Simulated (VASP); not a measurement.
# RbZnCl3 (Pm-3m) in VASP: further runs

The runs below take RbZnCl3 through single point, relaxation of cell and atoms, with PBE.

Program: VASP 6.6.1. These are calculated values, not measurements. Logs are shortened: lines on timing, memory, paths and dates and some standing lists are left out, and cuts for length are marked.

## 1. The cell of the first run

The structure is cubic, space group Pm-3m (No. 221). The conventional cell has a = 5.007 Å, b = 5.007 Å, c = 5.007 Å, α = 90.00°, β = 90.00°, γ = 90.00°. Within 4.7 Å of Rb (site symmetry m-3m) lie 12 Cl at 3.54 Å and 8 Zn at 4.34 Å. Zn (site symmetry m-3m) has 6 Cl at 2.50 Å within 3.3 Å. Cl (site symmetry 4/mmm) has 2 Zn at 2.50 Å within 3.3 Å.

## 2. Single point, PBE

INCAR

```
SYSTEM = RbZnCl3
PREC = Accurate
ENCUT = 520
EDIFF = 1E-6
ISMEAR = -1
SIGMA = 0.05
LREAL = .False.
LASPH = .True.
NELM = 80
ALGO = Normal
ISIF = 2
LWAVE = .False.
LCHARG = .True.
GGA = PE
LELF = .True.
LVHAR = .True.
NBANDS = 29
```

KPOINTS

```
Automatic mesh
0
Gamma
  5 5 5
  0 0 0
```

POSCAR

```
RbZnCl3
1.0
    5.0072580544      0.0000000000      0.0000000000
    0.0000000000      5.0072580544      0.0000000000
    0.0000000000      0.0000000000      5.0072580544
Rb Zn Cl
1 1 3
Direct
    0.0000000000      0.0000000000      0.0000000000
    0.5000000000      0.5000000000      0.5000000000
    0.5000000000      0.0000000000      0.5000000000
    0.0000000000      0.5000000000      0.5000000000
    0.5000000000      0.5000000000      0.0000000000
```

Potentials or basis: VASP PAW PBE potentials, release 64 (Rb_sv, Zn, Cl).

The run is started by

```
cat potpaw_PBE.64/Rb_sv/POTCAR potpaw_PBE.64/Zn/POTCAR potpaw_PBE.64/Cl/POTCAR > POTCAR
mpirun -np 1 vasp_std > vasp.out
```

OUTCAR:

```text
SYSTEM = RbZnCl3
   PREC = Accurate
   ENCUT = 520
   EDIFF = 1E-6
   ISMEAR = -1
   LREAL = .False.
   LASPH = .True.
   NELM = 80
   ISIF = 2
   GGA = PE

 ion  position               nearest neighbor table
   1  0.000  0.000  0.000-   3 3.54   4 3.54   5 3.54   3 3.54   4 3.54   4 3.54   5 3.54   4 3.54
                             3 3.54   5 3.54   3 3.54   5 3.54   2 4.34   2 4.34   2 4.34   2 4.34
   2  0.500  0.500  0.500-   3 2.50   4 2.50   5 2.50   5 2.50   3 2.50   4 2.50   1 4.34   1 4.34
                             1 4.34   1 4.34   1 4.34   1 4.34   1 4.34   1 4.34
   3  0.500  0.000  0.500-   2 2.50   2 2.50   1 3.54   1 3.54   1 3.54   1 3.54
   4  0.000  0.500  0.500-   2 2.50   2 2.50   1 3.54   1 3.54   1 3.54   1 3.54
   5  0.500  0.500  0.000-   2 2.50   2 2.50   1 3.54   1 3.54   1 3.54   1 3.54

  LATTYP: Found a simple cubic cell.
 ALAT       =     5.0072580544

  Lattice vectors:

 A1 = (   5.0072580544,   0.0000000000,   0.0000000000)
 A2 = (   0.0000000000,   5.0072580544,   0.0000000000)
 A3 = (   0.0000000000,   0.0000000000,   5.0072580544)

Analysis of symmetry for initial positions (statically):
=====================================================================
 Subroutine PRICEL returns:
 Original cell was already a primitive cell.

 Routine SETGRP: Setting up the symmetry group for a
 simple cubic supercell.

 Subroutine GETGRP returns: Found 48 space group operations
 (whereof 48 operations were pure point group operations)
 out of a pool of 48 trial point group operations.

The static configuration has the point symmetry O_h .

Analysis of symmetry for dynamics (positions and initial velocities):
=====================================================================
 Subroutine PRICEL returns:
 Original cell was already a primitive cell.

 Routine SETGRP: Setting up the symmetry group for a
 simple cubic supercell.

 Subroutine GETGRP returns: Found 48 space group operations
 (whereof 48 operations were pure point group operations)
 out of a pool of 48 trial point group operations.

The dynamic configuration has the point symmetry O_h .

 Subroutine INISYM returns: Found 48 space group operations
 (whereof 48 operations are pure point group operations),
 and found     1 'primitive' translations

----------------------------------------------------------------------------------------

                                     Primitive cell

  volume of cell :     125.5451

  direct lattice vectors                    reciprocal lattice vectors
     5.007258054  0.000000000  0.000000000     0.199710099  0.000000000  0.000000000
     0.000000000  5.007258054  0.000000000     0.000000000  0.199710099  0.000000000
     0.000000000  0.000000000  5.007258054     0.000000000  0.000000000  0.199710099

  length of vectors
     5.007258054  5.007258054  5.007258054     0.199710099  0.199710099  0.199710099

  position of ions in fractional coordinates (direct lattice)
     0.000000000  0.000000000  0.000000000
     0.500000000  0.500000000  0.500000000
     0.500000000  0.000000000  0.500000000
     0.000000000  0.500000000  0.500000000
     0.500000000  0.500000000  0.000000000

  ion indices of the primitive-cell ions
   primitive index   ion index
                 1           1
                 2           2
                 3           3
                 4           4
                 5           5

----------------------------------------------------------------------------------------

 KPOINTS: Automatic mesh

Automatic generation of k-mesh.
 Grid dimensions read from file:
 generate k-points for:    5    5    5

 Generating k-lattice:

  Cartesian coordinates                     Fractional coordinates (reciprocal lattice)
     0.039942020  0.000000000  0.000000000     0.200000000  0.000000000  0.000000000
     0.000000000  0.039942020  0.000000000     0.000000000  0.200000000  0.000000000
     0.000000000  0.000000000  0.039942020     0.000000000  0.000000000  0.200000000

  Length of vectors
     0.039942020  0.039942020  0.039942020

  Shift w.r.t. Gamma in fractional coordinates (k-lattice)
     0.000000000  0.000000000  0.000000000

 Subroutine IBZKPT returns following result:
 ===========================================

 Found     10 irreducible k-points:

 Following reciprocal coordinates:
            Coordinates               Weight
  0.000000  0.000000  0.000000      1.000000
  0.200000  0.000000  0.000000      6.000000
  0.400000  0.000000  0.000000      6.000000
  0.200000  0.200000  0.000000     12.000000
  0.400000  0.200000  0.000000     24.000000
  0.400000  0.400000  0.000000     12.000000
  0.200000  0.200000  0.200000      8.000000
  0.400000  0.200000  0.200000     24.000000
  0.400000  0.400000  0.200000     24.000000
  0.400000  0.400000  0.400000      8.000000
   k-points           NKPTS =     10   k-points in BZ     NKDIM =     10   number of bands    NBANDS=     29
   number of dos      NEDOS =    301   number of ions     NIONS =      5
   total plane-waves  NPLWV =  64000
   dimension x,y,z NGX =    40 NGY =   40 NGZ =   40
   dimension x,y,z NGXF=    80 NGYF=   80 NGZF=   80
   ions per type =               1   1   3
   NGX,Y,Z   is equivalent  to a cutoff of  13.28, 13.28, 13.28 a.u.
   NGXF,Y,Z  is equivalent  to a cutoff of  26.56, 26.56, 26.56 a.u.
 SYSTEM =  RbZnCl3
   PREC   = accura    normal or accurate (medium, high low for compatibility)
   ISTART =      0    job   : 0-new  1-cont  2-samecut
   ICHARG =      2    charge: 1-file 2-atom 10-const
   ISPIN  =      1    spin polarized calculation?
   LNONCOLLINEAR =      F non collinear calculations
   LSORBIT =      F    spin-orbit coupling
   LASPH  =      T    aspherical Exc in radial PAW
   ENCUT  =  520.0 eV  38.22 Ry    6.18 a.u.   9.31  9.31  9.31*2*pi/ulx,y,z
   NELM   =     80;   NELMIN=  2; NELMDL= -5     # of ELM steps
   EDIFF  = 0.1E-05   stopping-criterion for ELM
   LREAL  =      F    real-space projection
   EDIFFG = 0.1E-04   stopping-criterion for IOM
   NSW    =      0    number of steps for IOM
   IBRION =     -1    ionic relax: 0-MD 1-quasi-New 2-CG
   NFREE  =      0    steps in history (QN), initial steepest desc. (CG)
   ISIF   =      2    stress and relaxation
   ISYM   =      2    0-nonsym 1-usesym 2-fastsym
   POTIM  = 0.5000    time-step for ionic-motion
   TEBEG  =    0.0;   TEEND  =   0.0 temperature during run
   PSTRESS=    0.0 pullay stress
   NELECT =      42.0000    total number of electrons
   NUPDOWN=      -1.0000    fix difference up-down
   EMIN   =  10.00;   EMAX   =-10.00  energy-range for DOS
   EFERMI =   0.00;   METHOD = LEGACY
   ISMEAR =    -1;   SIGMA  =   0.05  broadening in eV -4-tet -1-fermi 0-gaus
   EFERMI_NEDOS =   21; number of points for ismear=-14 and -15
   IALGO  =     38    algorithm
   IMIX   =      4    mixing-type and parameters
     AMIX     =   0.40;   BMIX     =  1.00
     AMIX_MAG =   1.60;   BMIX_MAG =  1.00
  volume/ion in A,a.u.               =      25.11       169.44
  Fermi-wavevector in a.u.,A,eV,Ry     =   1.136470  2.147617 17.572794  1.291564
  Thomas-Fermi vector in A             =   2.273175
   LORBIT       =      0    0 simple, 1 ext, 2 COOP (PROOUT), +10 PAW based schemes
   GGA     = PE    functional components
   LHFCALC =     F    Hartree Fock is set to
   AEXX    =    0.0000 exact exchange contribution
   IVDW    =     0    specifies the selected vdW correction
   LEPSILON=     F    determine dielectric tensor
   LRPA    =     F    only Hartree local field effects (RPA)
 non-spin polarized calculation
  energy-cutoff  :      520.00
  volume of cell :      125.55
 maximum number of plane-waves:      3407
 NGX is ok and might be reduce to    40
   NGX = 19   NGY = 19   NGZ = 19

 number of electron      42.0000021 magnetization

 Free energy of the ion-electron system (eV)
  ---------------------------------------------------
  ext. energy  EPLUGINS =         0.00000000
  ---------------------------------------------------
  free energy    TOTEN  =       -14.63724852 eV

  energy without entropy =      -14.63724845  energy(sigma->0) =      -14.63724849

 E-fermi :   0.5898     XC(G=0):  -8.6802

 val. band max:       -0.2470754748   @ k =   0.4000   0.4000   0.4000
 cond. band min:       1.2286255412   @ k =   0.0000   0.0000   0.0000
 fundamental gap:      1.4757010160
 Fermi energy:         0.5898181611

 k-point     1 :       0.0000    0.0000    0.0000
  band No.  band energies     occupation
      1     -24.3288      2.00000
      2     -13.9006      2.00000
      3     -13.0371      2.00000
      4     -13.0371      2.00000
      5      -8.4489      2.00000
      6      -8.4489      2.00000
[... 21 lines left out ...]
     28       7.8086      0.00000
     29      11.4375      0.00000

 k-point     2 :       0.2000    0.0000    0.0000
  band No.  band energies     occupation
      1     -24.3280      2.00000
      2     -13.8371      2.00000
      3     -13.1010      2.00000
      4     -13.0342      2.00000
      5      -8.4416      2.00000
      6      -8.4416      2.00000
[... 21 lines left out ...]
     28       8.2403      0.00000
     29      10.7965      0.00000

 k-point     3 :       0.4000    0.0000    0.0000
  band No.  band energies     occupation
      1     -24.3268      2.00000
      2     -13.7003      2.00000
      3     -13.2378      2.00000
      4     -13.0295      2.00000
      5      -8.4298      2.00000
      6      -8.4298      2.00000
[... 21 lines left out ...]
     28       9.3298      0.00000
     29       9.3298      0.00000

 k-point     4 :       0.2000    0.2000    0.0000
  band No.  band energies     occupation
      1     -24.3273      2.00000
      2     -13.7729      2.00000
      3     -13.1231      2.00000
      4     -13.0671      2.00000
      5      -8.4452      2.00000
      6      -8.4347      2.00000
[... 149 lines left out ...]
     28       9.0516      0.00000
     29       9.6418      0.00000

 k-point     9 :       0.4000    0.4000    0.2000
  band No.  band energies     occupation
      1     -24.3243      2.00000
      2     -13.4273      2.00000
      3     -13.2472      2.00000
      4     -13.1961      2.00000
      5      -8.4668      2.00000
      6      -8.4656      2.00000
[... 21 lines left out ...]
     28       9.1907      0.00000
     29       9.6118      0.00000

 k-point    10 :       0.4000    0.4000    0.4000
  band No.  band energies     occupation
      1     -24.3233      2.00000
      2     -13.3291      2.00000
      3     -13.2339      2.00000
      4     -13.2339      2.00000
      5      -8.5019      2.00000
      6      -8.5019      2.00000
[... 21 lines left out ...]
     28       9.1557      0.00000
     29       9.4507      0.00000

------------------------ aborting loop because EDIFF is reached ----------------------------------------

  FORCE on cell =-STRESS in cart. coord.  units (eV):
  Direction    XX          YY          ZZ          XY          YZ          ZX
  --------------------------------------------------------------------------------------
  -------------------------------------------------------------------------------------
  Total        0.0308959      0.0308959      0.0308959      0.0000000     -0.0000000      0.0000000
  in kB        0.3942860      0.3942860      0.3942860      0.0000000     -0.0000000      0.0000000
  external PRESSURE =       0.3942860 kB  Pullay stress =       0.0000000 kB

 VOLUME and BASIS-vectors are now :
 -----------------------------------------------------------------------------
  energy-cutoff  :      520.00
  volume of cell :      125.55
      direct lattice vectors                 reciprocal lattice vectors
     5.007258054  0.000000000  0.000000000     0.199710099  0.000000000  0.000000000
     0.000000000  5.007258054  0.000000000     0.000000000  0.199710099  0.000000000
     0.000000000  0.000000000  5.007258054     0.000000000  0.000000000  0.199710099

 POSITION                                       TOTAL-FORCE (eV/Angst)
 -----------------------------------------------------------------------------------
      0.00000      0.00000      0.00000         0.000000      0.000000      0.000000
      2.50363      2.50363      2.50363         0.000000      0.000000      0.000000
      2.50363      0.00000      2.50363         0.000000      0.000000      0.000000
      0.00000      2.50363      2.50363         0.000000      0.000000      0.000000
      2.50363      2.50363      0.00000         0.000000      0.000000      0.000000
 -----------------------------------------------------------------------------------
    total drift:                               -0.000000      0.000000     -0.000000

  FREE ENERGIE OF THE ION-ELECTRON SYSTEM (eV)
  ---------------------------------------------------
  free  energy   TOTEN  =       -14.6372485238 eV

  energy  without entropy=      -14.6372484519  energy(sigma->0) =      -14.63724849
```

Wall time 16 s (1 thread of Intel Xeon 6975P-C (Granite Rapids), shared host); peak memory 0.25 GiB.

Results:

```
Free energy            : -14.6372 eV
Pressure               : 0.0 GPa
Band gap on the k mesh : 1.48 eV (least direct gap 1.81 eV)
```

## 3. Relaxation of cell and atoms, PBE

This run uses another cell than the first one, of 25.74 Å³/atom.

INCAR

```
SYSTEM = RbZnCl3
  PREC = Accurate
  ENCUT = 600
  EDIFF = 1E-7
  ISMEAR = -1
  SIGMA = 0.05
  LREAL = .False.
  LASPH = .True.
  NELM = 100
  ALGO = Normal
  ISIF = 3
  LWAVE = .False.
  LCHARG = .False.
  GGA = PE
  IBRION = 2
  NSW = 90
  EDIFFG = -0.015
```

KPOINTS

```
regular mesh
0
Gamma
  5 5 5
  0 0 0
```

Changes to POSCAR since step 2:

```diff
@@ -2,5 +2,5 @@
 1.0
-    5.0072580544      0.0000000000      0.0000000000
-    0.0000000000      5.0072580544      0.0000000000
-    0.0000000000      0.0000000000      5.0072580544
+    5.0490000000      0.0000000000      0.0000000000
+    0.0000000000      5.0490000000      0.0000000000
+    0.0000000000      0.0000000000      5.0490000000
 Rb Zn Cl
```

Potentials or basis: VASP PAW PBE potentials, release 64 (Rb_sv, Zn, Cl).

The run is started by

```
cat potpaw_PBE.64/Rb_sv/POTCAR potpaw_PBE.64/Zn/POTCAR potpaw_PBE.64/Cl/POTCAR > POTCAR
mpirun -np 1 vasp_std > vasp.out
```

OUTCAR:

```text
SYSTEM = RbZnCl3
   PREC = Accurate
   ENCUT = 600
   EDIFF = 1E-7
   ISMEAR = -1
   LREAL = .False.
   LASPH = .True.
   NELM = 100
   ISIF = 3
   GGA = PE
   IBRION = 2
   NSW = 90
   EDIFFG = -0.015

 ion  position               nearest neighbor table
   1  0.000  0.000  0.000-   3 3.57   4 3.57   5 3.57   3 3.57   4 3.57   4 3.57   5 3.57   4 3.57
                             3 3.57   5 3.57   3 3.57   5 3.57   2 4.37   2 4.37   2 4.37   2 4.37
   2  0.500  0.500  0.500-   3 2.52   4 2.52   5 2.52   5 2.52   3 2.52   4 2.52   1 4.37   1 4.37
                             1 4.37   1 4.37   1 4.37   1 4.37   1 4.37   1 4.37
   3  0.500  0.000  0.500-   2 2.52   2 2.52   1 3.57   1 3.57   1 3.57   1 3.57
   4  0.000  0.500  0.500-   2 2.52   2 2.52   1 3.57   1 3.57   1 3.57   1 3.57
   5  0.500  0.500  0.000-   2 2.52   2 2.52   1 3.57   1 3.57   1 3.57   1 3.57

  LATTYP: Found a simple cubic cell.
 ALAT       =     5.0490000000
[... 179 lines left out ...]
  -------------------------------------------------------------------------------------
  Total       -0.6233583     -0.6233583     -0.6233583     -0.0000000      0.0000000      0.0000000
  in kB       -7.7594724     -7.7594724     -7.7594724     -0.0000000      0.0000000      0.0000000
  external PRESSURE =      -7.7594724 kB  Pullay stress =       0.0000000 kB
[... 65 lines left out ...]
--------------------------------------- Ionic step        3  -------------------------------------------

 number of electron      42.0000022 magnetization

 Free energy of the ion-electron system (eV)
  ---------------------------------------------------
  ext. energy  EPLUGINS =         0.00000000
  ---------------------------------------------------
  free energy    TOTEN  =       -14.63799687 eV

  energy without entropy =      -14.63799679  energy(sigma->0) =      -14.63799683

 E-fermi :   0.5743     XC(G=0):  -8.6716

 val. band max:       -0.2592799847   @ k =   0.4000   0.4000   0.4000
 cond. band min:       1.2100982272   @ k =   0.0000   0.0000   0.0000
 fundamental gap:      1.4693782119
 Fermi energy:         0.5742634019

 k-point     1 :       0.0000    0.0000    0.0000
  band No.  band energies     occupation
      1     -24.3433      2.00000
      2     -13.9055      2.00000
      3     -13.0459      2.00000
      4     -13.0459      2.00000
      5      -8.4628      2.00000
      6      -8.4628      2.00000
[... 301 lines left out ...]
  FREE ENERGIE OF THE ION-ELECTRON SYSTEM (eV)
  ---------------------------------------------------
  free  energy   TOTEN  =       -14.6379968662 eV

  energy  without entropy=      -14.6379967902  energy(sigma->0) =      -14.63799683

 reached required accuracy - stopping structural energy minimisation
```

CONTCAR:

```text
RbZnCl3
   1.00000000000000
     5.0103187899666821   -0.0000000000000000    0.0000000000000000
    -0.0000000000000000    5.0103187899666821   -0.0000000000000000
    -0.0000000000000000    0.0000000000000000    5.0103187899666821
  Rb              Zn              Cl
     1     1     3
Direct
     0.0000000000000000    0.0000000000000000    0.0000000000000000
     0.5000000000000000    0.5000000000000000    0.5000000000000000
     0.5000000000000000    0.0000000000000000    0.5000000000000000
     0.0000000000000000    0.5000000000000000    0.5000000000000000
     0.5000000000000000    0.5000000000000000    0.0000000000000000

  0.00000000E+00  0.00000000E+00  0.00000000E+00
  0.00000000E+00  0.00000000E+00  0.00000000E+00
  0.00000000E+00  0.00000000E+00  0.00000000E+00
  0.00000000E+00  0.00000000E+00  0.00000000E+00
  0.00000000E+00  0.00000000E+00  0.00000000E+00
```

Run time: 35 s. Hardware: 1 thread of Intel Xeon 6975P-C (Granite Rapids), shared host; peak memory 0.27 GiB.

Results:

```yaml
Free_energy: -14.6380 eV
Relaxed_volume: 25.16 Å³/atom
Relaxed_cell: a = 5.010 Å, b = 5.010 Å, c = 5.010 Å, α = 90.00°, β = 90.00°, γ = 90.00°
Space_group_after_relaxing_to_0.1_Å: Pm-3m (No. 221)
Energy_gained_by_relaxing: 1.4 meV/atom
Ionic_steps: 3
Pressure_after_relaxing: 0.0 GPa
Band_gap_on_the_k_mesh: 1.47 eV (least direct gap 1.80 eV)
```

The path:
| step | energy change (eV) | largest force (eV/Å) | pressure (GPa) | volume (Å³) |
| --- | --- | --- | --- | --- |
| 1 | 0.0000 | 0.0000 | -0.78 | 128.71 |
| 2 | -0.0069 | 0.0000 | -0.17 | 126.40 |
| 3 | -0.0072 | 0.0000 | 0.00 | 125.78 |

Final structure:
```yaml
crystal:
  lattice:
    - [5.01032, 0.00000, 0.00000]
    - [0.00000, 5.01032, 0.00000]
    - [0.00000, 0.00000, 5.01032]
  atoms:
    - { symbol: Rb, position: [0.00000, 0.00000, 0.00000] }
    - { symbol: Zn, position: [0.50000, 0.50000, 0.50000] }
    - { symbol: Cl, position: [0.50000, 0.00000, 0.50000] }
    - { symbol: Cl, position: [0.00000, 0.50000, 0.50000] }
    - { symbol: Cl, position: [0.50000, 0.50000, 0.00000] }
```

Levels at points of the mesh, in eV from the valence-band top:
| k point | band 18 | band 19 | band 20 | band 21 | band 22 | band 23 | band 24 | band 25 |
| --- | --- | --- | --- | --- | --- | --- | --- | --- |
| (0.00, 0.00, 0.00) | -0.65 | -0.33 | -0.33 | -0.33 | 1.47 | 5.92 | 7.05 | 7.05 |
